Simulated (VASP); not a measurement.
# Li2NiH2O8 (P1) in VASP: single point with PBE

Aim: the single point of Li2NiH2O8 with PBE.

Everything below comes from runs of VASP 6.6.1. Logs are shortened: lines on timing, memory, paths and dates and some standing lists are left out, and cuts for length are marked.

### Step 1. Starting point

The typed cell holds 13 atoms: a = 4.655 Å, b = 5.546 Å, c = 5.738 Å, α = 65.35°, β = 89.86°, γ = 115.54°.

The cell was built by a generator and needn't be a form met in nature.

### Step 2. Single point, PBE

INCAR reads:

```
PREC = Accurate
ENCUT = 520
EDIFF = 1E-6
ISMEAR = 0
SIGMA = 0.1402
LREAL = False
LASPH = True
NELM = 100
ALGO = Fast
ISIF = 2
LWAVE = False
LCHARG = False
GGA = PE
NBANDS = 45
```

KPOINTS reads:

```
Automatic mesh
0
Gamma
  5 4 4
  0.5 0 0
```

POSCAR reads:

```
Li2NiH2O8
1.0
    4.6542960000     -0.0501640000     -0.0362940000
   -2.3350490000      5.0242640000      0.2561790000
    0.0806820000      2.4142680000      5.2050270000
H Li O Ni
2 2 8 1
Direct
    0.2889600000      0.5469020000      0.6427540000
    0.7245720000      0.4486320000      0.3535380000
    0.9991870000      0.0571820000      0.2563900000
    0.9877230000      0.9282520000      0.7119600000
    0.9679240000      0.2568370000      0.9261520000
    0.0395100000      0.7761180000      0.0526060000
    0.5050020000      0.7536150000      0.7955010000
    0.4553350000      0.2228150000      0.2124020000
    0.5405890000      0.7061040000      0.3426410000
    0.4757700000      0.2764390000      0.6941710000
    0.0470250000      0.7112760000      0.5472810000
    0.9534830000      0.2585780000      0.4707450000
    0.4833160000      0.9931530000      0.9715270000
```

Potentials or basis: VASP PAW PBE potentials, release 64 (H, Li_sv, O, Ni).

On the command line:

```bash
$ cat potpaw_PBE.64/H/POTCAR potpaw_PBE.64/Li_sv/POTCAR potpaw_PBE.64/O/POTCAR potpaw_PBE.64/Ni/POTCAR > POTCAR
$ mpirun -np 1 vasp_std > vasp.out
```

OUTCAR:

```text
PREC = Accurate
   ENCUT = 520
   EDIFF = 1E-6
   ISMEAR = 0
   LREAL = False
   LASPH = True
   NELM = 100
   ISIF = 2
   GGA = PE

 ion  position               nearest neighbor table
   1  0.289  0.547  0.643-
   2  0.725  0.449  0.354-
   3  0.999  0.057  0.256-   5 1.80   8 1.88  12 2.04   9 2.05  11 2.05   4 2.40
   4  0.988  0.928  0.712-   6 1.84  12 1.85  11 1.91   7 1.99  10 2.23   3 2.40  13 2.72
   5  0.968  0.257  0.926-   3 1.80  13 2.03
   6  0.040  0.776  0.053-  13 1.82   4 1.84
   7  0.505  0.754  0.796-   4 1.99  13 2.01
   8  0.455  0.223  0.212-   3 1.88  13 2.27
   9  0.541  0.706  0.343-   3 2.05  13 2.16
  10  0.476  0.276  0.694-  13 1.72   4 2.23
  11  0.047  0.711  0.547-   4 1.91   3 2.05
  12  0.953  0.259  0.471-   4 1.85   3 2.04
  13  0.483  0.993  0.972-  10 1.72   6 1.82   7 2.01   5 2.03   9 2.16   8 2.27   4 2.72

  LATTYP: Found a triclinic cell.
 ALAT       =     6.0941719627
 B/A-ratio  =     0.9415962312
 C/A-ratio  =     0.7637966000
 COS(alpha) =     0.0024521763
 COS(beta)  =     0.3946488285
 COS(gamma) =     0.5619854740

  Lattice vectors:

 A1 = (  -2.4157310000,   2.6099960000,  -4.9488480000)
 A2 = (  -0.0806820000,  -2.4142680000,  -5.2050270000)
 A3 = (  -4.6542960000,   0.0501640000,   0.0362940000)

Analysis of symmetry for initial positions (statically):
=====================================================================
 Subroutine PRICEL returns:
 Original cell was already a primitive cell.

 Routine SETGRP: Setting up the symmetry group for a
 triclinic supercell.

 Subroutine GETGRP returns: Found  1 space group operations
 (whereof  1 operations were pure point group operations)
 out of a pool of  2 trial point group operations.

The static configuration has the point symmetry C_1 .

Analysis of symmetry for dynamics (positions and initial velocities):
=====================================================================
 Subroutine PRICEL returns:
 Original cell was already a primitive cell.

 Routine SETGRP: Setting up the symmetry group for a
 triclinic supercell.

 Subroutine GETGRP returns: Found  1 space group operations
 (whereof  1 operations were pure point group operations)
 out of a pool of  2 trial point group operations.

The dynamic configuration has the point symmetry C_1 .

 Subroutine INISYM returns: Found  1 space group operations
 (whereof  1 operations are pure point group operations),
 and found     1 'primitive' translations

----------------------------------------------------------------------------------------

                                     Primitive cell

  volume of cell :     118.4465

  direct lattice vectors                    reciprocal lattice vectors
     4.654296000 -0.050164000 -0.036294000     0.215565265  0.102786195 -0.051017153
    -2.335049000  5.024264000  0.256179000     0.001464641  0.204553705 -0.094901647
     0.080682000  2.414268000  5.205027000     0.001431023 -0.009350930  0.196437058

  length of vectors
     4.654707825  5.546287971  5.738249353     0.244205109  0.225500967  0.196664704

  position of ions in fractional coordinates (direct lattice)
     0.288960000  0.546902000  0.642754000
     0.724572000  0.448632000  0.353538000
     0.999187000  0.057182000  0.256390000
     0.987723000  0.928252000  0.711960000
     0.967924000  0.256837000  0.926152000
     0.039510000  0.776118000  0.052606000
     0.505002000  0.753615000  0.795501000
     0.455335000  0.222815000  0.212402000
     0.540589000  0.706104000  0.342641000
     0.475770000  0.276439000  0.694171000
     0.047025000  0.711276000  0.547281000
     0.953483000  0.258578000  0.470745000
     0.483316000  0.993153000  0.971527000

  ion indices of the primitive-cell ions
   primitive index   ion index
                 1           1
                 2           2
                 3           3
                 4           4
                 5           5
                 6           6
                 7           7
                 8           8
                 9           9
                10          10
                11          11
                12          12
                13          13

----------------------------------------------------------------------------------------

 KPOINTS: Automatic mesh

Automatic generation of k-mesh.
 Grid dimensions read from file:
 generate k-points for:    5    4    4

 Generating k-lattice:

  Cartesian coordinates                     Fractional coordinates (reciprocal lattice)
     0.043113053  0.020557239 -0.010203431     0.200000000  0.000000000  0.000000000
     0.000366160  0.051138426 -0.023725412    -0.000000000  0.250000000  0.000000000
     0.000357756 -0.002337732  0.049109265     0.000000000 -0.000000000  0.250000000

  Length of vectors
     0.048841022  0.056375242  0.049166176

  Shift w.r.t. Gamma in fractional coordinates (k-lattice)
     0.500000000  0.000000000  0.000000000

 Subroutine IBZKPT returns following result:
 ===========================================

 Found     42 irreducible k-points:

 Following reciprocal coordinates:
            Coordinates               Weight
  0.100000  0.000000  0.000000      2.000000
  0.300000 -0.000000  0.000000      2.000000
  0.500000  0.000000  0.000000      1.000000
  0.100000  0.250000  0.000000      2.000000
  0.300000  0.250000 -0.000000      2.000000
  0.500000  0.250000  0.000000      2.000000
[... 16 lines left out ...]
  0.300000  0.500000  0.250000      2.000000
  0.500000  0.500000  0.250000      2.000000
 [... further k-points ...]
   k-points           NKPTS =     42   k-points in BZ     NKDIM =     42   number of bands    NBANDS=     45
   number of dos      NEDOS =    301   number of ions     NIONS =     13
   total plane-waves  NPLWV =  72576
   dimension x,y,z NGX =    36 NGY =   42 NGZ =   48
   dimension x,y,z NGXF=    72 NGYF=   84 NGZF=   96
   ions per type =               2   2   8   1
   NGX,Y,Z   is equivalent  to a cutoff of  12.86, 12.59, 13.91 a.u.
   NGXF,Y,Z  is equivalent  to a cutoff of  25.72, 25.18, 27.81 a.u.
 SYSTEM =  unknown system
   PREC   = accura    normal or accurate (medium, high low for compatibility)
   ISTART =      0    job   : 0-new  1-cont  2-samecut
   ICHARG =      2    charge: 1-file 2-atom 10-const
   ISPIN  =      1    spin polarized calculation?
   LNONCOLLINEAR =      F non collinear calculations
   LSORBIT =      F    spin-orbit coupling
   LASPH  =      T    aspherical Exc in radial PAW
   ENCUT  =  520.0 eV  38.22 Ry    6.18 a.u.   8.65 10.31 10.67*2*pi/ulx,y,z
   NELM   =    100;   NELMIN=  2; NELMDL= -5     # of ELM steps
   EDIFF  = 0.1E-05   stopping-criterion for ELM
   LREAL  =      F    real-space projection
   EDIFFG = 0.1E-04   stopping-criterion for IOM
   NSW    =      0    number of steps for IOM
   IBRION =     -1    ionic relax: 0-MD 1-quasi-New 2-CG
   NFREE  =      0    steps in history (QN), initial steepest desc. (CG)
   ISIF   =      2    stress and relaxation
   ISYM   =      2    0-nonsym 1-usesym 2-fastsym
   POTIM  = 0.5000    time-step for ionic-motion
   TEBEG  =    0.0;   TEEND  =   0.0 temperature during run
   PSTRESS=    0.0 pullay stress
   NELECT =      66.0000    total number of electrons
   NUPDOWN=      -1.0000    fix difference up-down
   EMIN   =  10.00;   EMAX   =-10.00  energy-range for DOS
   EFERMI =   0.00;   METHOD = LEGACY
   ISMEAR =     0;   SIGMA  =   0.14  broadening in eV -4-tet -1-fermi 0-gaus
   EFERMI_NEDOS =   21; number of points for ismear=-14 and -15
   IALGO  =     68    algorithm
   IMIX   =      4    mixing-type and parameters
     AMIX     =   0.40;   BMIX     =  1.00
     AMIX_MAG =   1.60;   BMIX_MAG =  1.00
  volume/ion in A,a.u.               =       9.11        61.49
  Fermi-wavevector in a.u.,A,eV,Ry     =   1.347148  2.545741 24.691972  1.814809
  Thomas-Fermi vector in A             =   2.474923
   LORBIT       =      0    0 simple, 1 ext, 2 COOP (PROOUT), +10 PAW based schemes
   GGA     = PE    functional components
   LHFCALC =     F    Hartree Fock is set to
   AEXX    =    0.0000 exact exchange contribution
   IVDW    =     0    specifies the selected vdW correction
   LEPSILON=     F    determine dielectric tensor
   LRPA    =     F    only Hartree local field effects (RPA)
 non-spin polarized calculation
 RMM-DIIS sequential band-by-band and
 Gauss-broadening in eV      SIGMA  =   0.14
  energy-cutoff  :      520.00
  volume of cell :      118.45
 maximum number of plane-waves:      3205
 NGX is ok and might be reduce to    36
   NGX = 17   NGY = 21   NGZ = 21

 number of electron      66.0000007 magnetization

 Free energy of the ion-electron system (eV)
  ---------------------------------------------------
  ext. energy  EPLUGINS =         0.00000000
  ---------------------------------------------------
  free energy    TOTEN  =       -50.29074172 eV

  energy without entropy =      -50.12499834  energy(sigma->0) =      -50.20787003

 E-fermi :   0.2288     XC(G=0): -10.3124

 val. band max:        0.2254652646   @ k =  -0.1000  -0.0000   0.2500
 cond. band min:       0.2389476888   @ k =   0.1000   0.5000   0.5000
 fundamental gap:      0.0134824242
 Fermi energy:         0.2288206413

 k-point     1 :       0.1000    0.0000    0.0000
  band No.  band energies     occupation
      1     -41.8661      2.00000
      2     -41.7824      2.00000
      3     -17.7309      2.00000
      4     -16.4519      2.00000
      5     -16.1818      2.00000
      6     -15.9174      2.00000
[... 37 lines left out ...]
     44      12.8171      0.00000
     45      13.1512      0.00000
[... 1063 lines left out ...]
      5     -16.4302      2.00000
      6     -16.0024      2.00000
[... 37 lines left out ...]
     44      12.5621      0.00000
     45      13.1624      0.00000

 [... further k-points ...]

------------------------ aborting loop because EDIFF is reached ----------------------------------------

  FORCE on cell =-STRESS in cart. coord.  units (eV):
  Direction    XX          YY          ZZ          XY          YZ          ZX
  --------------------------------------------------------------------------------------
  -------------------------------------------------------------------------------------
  Total       -8.6335186    -13.2489449     -5.6768323     -1.2226976      0.8502601      2.4055320
  in kB     -116.7821004   -179.2130980    -76.7882057    -16.5389339     11.5011237     32.5386542
  external PRESSURE =    -124.2611347 kB  Pullay stress =       0.0000000 kB

 VOLUME and BASIS-vectors are now :
 -----------------------------------------------------------------------------
  energy-cutoff  :      520.00
  volume of cell :      118.45
      direct lattice vectors                 reciprocal lattice vectors
     4.654296000 -0.050164000 -0.036294000     0.215565265  0.102786195 -0.051017153
    -2.335049000  5.024264000  0.256179000     0.001464641  0.204553705 -0.094901647
     0.080682000  2.414268000  5.205027000     0.001431023 -0.009350930  0.196437058

 POSITION                                       TOTAL-FORCE (eV/Angst)
 -----------------------------------------------------------------------------------
      0.11972      4.28507      3.47517        -0.645910      0.861260     -0.485702
      2.35332      3.07123      1.92881         0.667087     -0.838976     -0.029967
      4.53768      0.85617      1.31290        -0.105931     -0.106381      0.437031
      2.48708      6.33310      3.90772         0.074638     -0.051752      0.193770
      3.98000      3.47784      4.85131        -1.065901     -1.088595     -1.346465
     -1.62414      4.02444      0.47121         0.395809      0.325479      0.922041
      0.65488      5.68158      4.31534        -0.296431      1.426007      0.271106
      1.61612      1.60944      1.14611         0.704360     -0.645824     -0.036831
      0.89492      4.34776      1.94472        -0.805164     -0.387720     -0.413553
      1.62488      3.04095      3.66673        -0.036841      0.504809     -0.710244
     -1.39784      4.89256      3.02912         1.172624     -0.205920      0.310158
      3.87198      2.38784      2.48188        -1.358825      0.273236     -0.721317
      0.00882      7.31114      5.29371         1.300484     -0.065622      1.609973
 -----------------------------------------------------------------------------------
    total drift:                                0.000265      0.001274     -0.000525

  FREE ENERGIE OF THE ION-ELECTRON SYSTEM (eV)
  ---------------------------------------------------
  free  energy   TOTEN  =       -50.2907417208 eV

  energy  without entropy=      -50.1249983401  energy(sigma->0) =      -50.20787003
```

It took 9.6 min on 1 thread of Intel Xeon Platinum 8488C (Sapphire Rapids), shared host; peak memory 0.37 GiB.

Results:

```yaml
Free_energy: -50.2907 eV
Largest_force: 2.071 eV/Å
Band_gap_on_the_k_mesh: none (metal or under the smearing width)
```

Forces in eV/Å, atoms in the order of the input:
```
H   -0.646  0.861 -0.486
H    0.667 -0.839 -0.030
Li  -0.106 -0.106  0.437
Li   0.075 -0.052  0.194
O   -1.066 -1.089 -1.346
O    0.396  0.325  0.922
O   -0.296  1.426  0.271
O    0.704 -0.646 -0.037
O   -0.805 -0.388 -0.414
O   -0.037  0.505 -0.710
O    1.173 -0.206  0.310
O   -1.359  0.273 -0.721
Ni   1.300 -0.066  1.610
```

Levels at points of the mesh, in eV from the Fermi level:
```csv
k point,band 30,band 31,band 32,band 33,band 34,band 35,band 36,band 37
"(0.50, 0.00, 0.00)",-0.30,-0.24,-0.13,-0.06,0.07,0.18,0.25,0.45
"(0.50, 0.50, 0.00)",-0.40,-0.19,-0.15,-0.09,-0.03,0.23,0.36,0.45
"(0.50, 0.00, 0.50)",-0.50,-0.37,-0.32,-0.05,0.06,0.15,0.39,0.53
"(0.50, 0.50, 0.50)",-0.37,-0.34,-0.22,-0.09,-0.01,0.03,0.24,0.60
```

Caveat: the cutoff is under 1.25 times the usual one of these potentials, so pressure, stress and relaxed cells hold a basis-set (Pulay) error; the run has no spin polarisation; semilocal functionals often make such compounds metallic where correlation or magnetic order opens a gap, which also shifts bond lengths; forces of over 1 eV/Å show positions far from the minimum, so gaps and moduli don't describe the material at rest. With open d or f shells a metallic result of PBE can be an artefact of self-interaction; +U or a hybrid may open a gap.
